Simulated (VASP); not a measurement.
Data:

```xyz
2
Lattice="0.0000 2.3564 2.3564 2.3564 0.0000 2.3564 2.3564 2.3564 0.0000" Properties=species:S:1:pos:R:3 pbc="T T T"
Zr    -0.0158    -0.0221    -0.0146
C      2.3722     2.3786     2.3710
```

Calculation: PBE GGA, VASP's PBE PAW potentials (set 64) (plane waves; VASP). Run with 400 eV cut-off, 10×10×10 Γ-centred mesh, Gaussian smearing of 0.10 eV, potentials Zr_sv C.

At this cut-off the stress carries a Pulay error, which pulls relaxed volumes low.

Give the force on each atom (eV/Å).

| atom | Fx | Fy | Fz |
|---|---|---|---|
| Zr1 | 0.211 | 0.291 | 0.196 |
| C2 | -0.211 | -0.291 | -0.196 |

Give the stress tensor in GPa (positive for a compressed cell).

```
-1.01  -0.18  -0.11
-0.18  -0.78  -0.16
-0.11  -0.16  -1.04
```
The pressure is its mean diagonal, -0.94 GPa.

The structure comes from a computed database's ZrC entry; how it stands against other phases isn't given here. The cell was not relaxed at this level, atoms are displaced from their ideal sites.
